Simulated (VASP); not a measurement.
OSZICAR of a VASP run on CeHg (space group Pm-3m):

**OSZICAR**
```
       N       E                     dE             d eps       ncg     rms          rms(c)
DAV:   1     0.184520373853E+03    0.18452E+03   -0.90518E+03  2380   0.137E+03
DAV:   2     0.155948480303E+02   -0.16893E+03   -0.16072E+03  3077   0.251E+02
DAV:   3    -0.602499518691E+01   -0.21620E+02   -0.21043E+02  3026   0.108E+02
DAV:   4    -0.699728965762E+01   -0.97229E+00   -0.91223E+00  3754   0.215E+01
DAV:   5    -0.707620308468E+01   -0.78913E-01   -0.76410E-01  3759   0.460E+00    0.669E+00
DAV:   6    -0.697314179270E+01    0.10306E+00   -0.32835E-01  3868   0.298E+00    0.490E+00
DAV:   7    -0.691748369575E+01    0.55658E-01   -0.48939E-02  3379   0.152E+00    0.439E+00
DAV:   8    -0.687406508210E+01    0.43419E-01   -0.27475E-02  3409   0.113E+00    0.401E+00
DAV:   9    -0.683942921110E+01    0.34636E-01   -0.17636E-02  3133   0.953E-01    0.369E+00
DAV:  10    -0.681171995258E+01    0.27709E-01   -0.14121E-02  3309   0.830E-01    0.342E+00
DAV:  11    -0.678946617466E+01    0.22254E-01   -0.10436E-02  3136   0.717E-01    0.319E+00
DAV:  12    -0.677153392054E+01    0.17932E-01   -0.83719E-03  3210   0.631E-01    0.300E+00
DAV:  13    -0.675704687897E+01    0.14487E-01   -0.63669E-03  3083   0.554E-01    0.283E+00
DAV:  14    -0.674532015615E+01    0.11727E-01   -0.51773E-03  3239   0.489E-01    0.268E+00
DAV:  15    -0.673579565697E+01    0.95245E-02   -0.39212E-03  3073   0.428E-01    0.255E+00
DAV:  16    -0.672803379847E+01    0.77619E-02   -0.32166E-03  3281   0.378E-01    0.243E+00
DAV:  17    -0.672168417614E+01    0.63496E-02   -0.24162E-03  3224   0.332E-01    0.232E+00
DAV:  18    -0.671646677953E+01    0.52174E-02   -0.19401E-03  3225   0.292E-01    0.222E+00
DAV:  19    -0.671216446070E+01    0.43023E-02   -0.15004E-03  3150   0.257E-01    0.213E+00
DAV:  20    -0.670860075931E+01    0.35637E-02   -0.12110E-03  3259   0.227E-01    0.204E+00
DAV:  21    -0.670563507635E+01    0.29657E-02   -0.93085E-04  3124   0.200E-01    0.195E+00
DAV:  22    -0.670315600047E+01    0.24791E-02   -0.75792E-04  3288   0.176E-01    0.187E+00
DAV:  23    -0.670107241071E+01    0.20836E-02   -0.57032E-04  3146   0.155E-01    0.179E+00
DAV:  24    -0.669931447623E+01    0.17579E-02   -0.47207E-04  3288   0.138E-01    0.172E+00
DAV:  25    -0.669782481663E+01    0.14897E-02   -0.36986E-04  3261   0.121E-01    0.164E+00
DAV:  26    -0.669655603652E+01    0.12688E-02   -0.29384E-04  3354   0.107E-01    0.157E+00
DAV:  27    -0.669547115654E+01    0.10849E-02   -0.23143E-04  3263   0.949E-02    0.151E+00
DAV:  28    -0.669454000866E+01    0.93115E-03   -0.18533E-04  3206   0.839E-02    0.144E+00
DAV:  29    -0.669373805731E+01    0.80195E-03   -0.14858E-04  3274   0.744E-02    0.138E+00
DAV:  30    -0.669304499929E+01    0.69306E-03   -0.11997E-04  3312   0.661E-02    0.132E+00
DAV:  31    -0.669244398811E+01    0.60101E-03   -0.94808E-05  3310   0.589E-02    0.126E+00
DAV:  32    -0.669192157491E+01    0.52241E-03   -0.78198E-05  3268   0.524E-02    0.120E+00
DAV:  33    -0.669146640263E+01    0.45517E-03   -0.64164E-05  3383   0.468E-02    0.115E+00
DAV:  34    -0.669106889566E+01    0.39751E-03   -0.51576E-05  3302   0.415E-02    0.109E+00
DAV:  35    -0.669072104465E+01    0.34785E-03   -0.41446E-05  3313   0.373E-02    0.104E+00
DAV:  36    -0.669041624885E+01    0.30480E-03   -0.34929E-05  3342   0.337E-02    0.994E-01
DAV:  37    -0.669014875482E+01    0.26749E-03   -0.27909E-05  3311   0.303E-02    0.948E-01
DAV:  38    -0.668991378733E+01    0.23497E-03   -0.23750E-05  3326   0.279E-02    0.903E-01
DAV:  39    -0.668970727116E+01    0.20652E-03   -0.20392E-05  3466   0.253E-02    0.860E-01
DAV:  40    -0.668952555729E+01    0.18171E-03   -0.16713E-05  3290   0.233E-02    0.818E-01
DAV:  41    -0.668936561737E+01    0.15994E-03   -0.14416E-05  3386   0.216E-02    0.779E-01
DAV:  42    -0.668922482153E+01    0.14080E-03   -0.12358E-05  3330   0.199E-02    0.741E-01
DAV:  43    -0.668910083212E+01    0.12399E-03   -0.10631E-05  3393   0.186E-02    0.705E-01
DAV:  44    -0.668899163579E+01    0.10920E-03   -0.92385E-06  3323   0.174E-02    0.671E-01
DAV:  45    -0.668889548332E+01    0.96152E-04   -0.82798E-06  3328   0.165E-02    0.638E-01
DAV:  46    -0.668881081624E+01    0.84667E-04   -0.72660E-06  3251   0.156E-02    0.606E-01
DAV:  47    -0.668873628034E+01    0.74536E-04   -0.66079E-06  3266   0.149E-02    0.576E-01
DAV:  48    -0.668867067403E+01    0.65606E-04   -0.59061E-06  3134   0.142E-02    0.548E-01
DAV:  49    -0.668861293770E+01    0.57736E-04   -0.55367E-06  3004   0.137E-02    0.521E-01
DAV:  50    -0.668856212609E+01    0.50812E-04   -0.49245E-06  2734   0.137E-02    0.495E-01
DAV:  51    -0.668851742455E+01    0.44702E-04   -0.48207E-06  2745   0.135E-02    0.470E-01
DAV:  52    -0.668847809808E+01    0.39326E-04   -0.44466E-06  2479   0.137E-02    0.447E-01
DAV:  53    -0.668844352782E+01    0.34570E-04   -0.46152E-06  2746   0.139E-02    0.424E-01
DAV:  54    -0.668841312303E+01    0.30405E-04   -0.38638E-06  2430   0.135E-02    0.403E-01
DAV:  55    -0.668838638326E+01    0.26740E-04   -0.38683E-06  2556   0.133E-02    0.383E-01
DAV:  56    -0.668836286656E+01    0.23517E-04   -0.35507E-06  2488   0.132E-02    0.364E-01
DAV:  57    -0.668834216458E+01    0.20702E-04   -0.33216E-06  2411   0.131E-02    0.345E-01
DAV:  58    -0.668832392987E+01    0.18235E-04   -0.30054E-06  2412   0.133E-02    0.328E-01
DAV:  59    -0.668830786759E+01    0.16062E-04   -0.29471E-06  2543   0.132E-02    0.312E-01
DAV:  60    -0.668829369963E+01    0.14168E-04   -0.25694E-06  2516   0.128E-02    0.296E-01
DAV:  61    -0.668828119808E+01    0.12502E-04   -0.25761E-06  2601   0.123E-02    0.281E-01
DAV:  62    -0.668827012897E+01    0.11069E-04   -0.19304E-06  2325   0.114E-02    0.267E-01
DAV:  63    -0.668826031027E+01    0.98187E-05   -0.18847E-06  2361   0.113E-02    0.254E-01
DAV:  64    -0.668825158444E+01    0.87258E-05   -0.15586E-06  2368   0.111E-02    0.241E-01
DAV:  65    -0.668824381963E+01    0.77648E-05   -0.15861E-06  2374   0.111E-02    0.229E-01
DAV:  66    -0.668823687593E+01    0.69437E-05   -0.11475E-06  2270   0.108E-02    0.218E-01
DAV:  67    -0.668823065151E+01    0.62244E-05   -0.12049E-06  2366   0.107E-02    0.207E-01
DAV:  68    -0.668822505310E+01    0.55984E-05   -0.85032E-07  2225   0.106E-02    0.197E-01
DAV:  69    -0.668821993433E+01    0.51188E-05   -0.23786E-07  2271   0.105E-02    0.187E-01
DAV:  70    -0.668821523220E+01    0.47021E-05    0.61994E-07  2227   0.103E-02    0.178E-01
DAV:  71    -0.668821106953E+01    0.41627E-05   -0.41564E-07  2199   0.101E-02    0.169E-01
DAV:  72    -0.668820723897E+01    0.38306E-05    0.28069E-07  2170   0.991E-03    0.161E-01
DAV:  73    -0.668820382728E+01    0.34117E-05   -0.51197E-07  2126   0.965E-03    0.153E-01
DAV:  74    -0.668820074545E+01    0.30818E-05   -0.51237E-07  2127   0.938E-03    0.145E-01
DAV:  75    -0.668819796815E+01    0.27773E-05   -0.78370E-07  2064   0.908E-03    0.138E-01
DAV:  76    -0.668819514103E+01    0.28271E-05    0.21496E-06  2091   0.885E-03    0.131E-01
DAV:  77    -0.668819274204E+01    0.23990E-05   -0.19023E-08  2128   0.845E-03    0.125E-01
DAV:  78    -0.668819063875E+01    0.21033E-05   -0.67039E-07  1987   0.824E-03    0.119E-01
DAV:  79    -0.668818873274E+01    0.19060E-05   -0.71417E-07  1968   0.788E-03    0.113E-01
DAV:  80    -0.668818700999E+01    0.17228E-05   -0.64779E-07  1824   0.765E-03    0.107E-01
DAV:  81    -0.668818545592E+01    0.15541E-05   -0.62359E-07  1997   0.728E-03    0.102E-01
DAV:  82    -0.668818405674E+01    0.13992E-05   -0.47299E-07  1895   0.699E-03    0.969E-02
DAV:  83    -0.668818280237E+01    0.12544E-05   -0.46017E-07  1828   0.666E-03    0.922E-02
DAV:  84    -0.668818168779E+01    0.11146E-05   -0.38610E-07  1744   0.652E-03    0.876E-02
DAV:  85    -0.668818070375E+01    0.98404E-06   -0.36962E-07  1904   0.609E-03
   1 F= -.66881807E+01 E0= -.66856923E+01  d E =-.746535E-02  mag=     1.3568
```

**Question.** Which electronic solver shows in the log?

**Answer.** It is blocked Davidson (ALGO = Normal, or the opening steps of other solvers). The INCAR had ALGO = Normal.

**Question.** How was spin treated?

**Answer.** Collinear spin (ISPIN = 2): the summary line carries one mag value, 1.36 μB in the cell.

**Question.** Can the final energy be trusted as converged?

**Answer.** Only as far as the electronic loop goes: it met its threshold, but the highest band is occupied at some k-points, so the energy and moment may still change with more bands. It stopped with EDIFF = 1E-6, NELM = 100 (PBE GGA, plane waves, VASP's PBE PAW potentials (set 64)). The run has a spin-polarised start.

The structure comes from a computed database's CeHg entry (Pm-3m); how it stands against other phases isn't given here. The cell was not relaxed at this level. The run is one of a series of settings (AMIX = 0.05, BMIX = 1.0, IMIX = 1 against the base run), some of them coarse on purpose. VASP warned that the highest band is occupied, so more bands are needed.
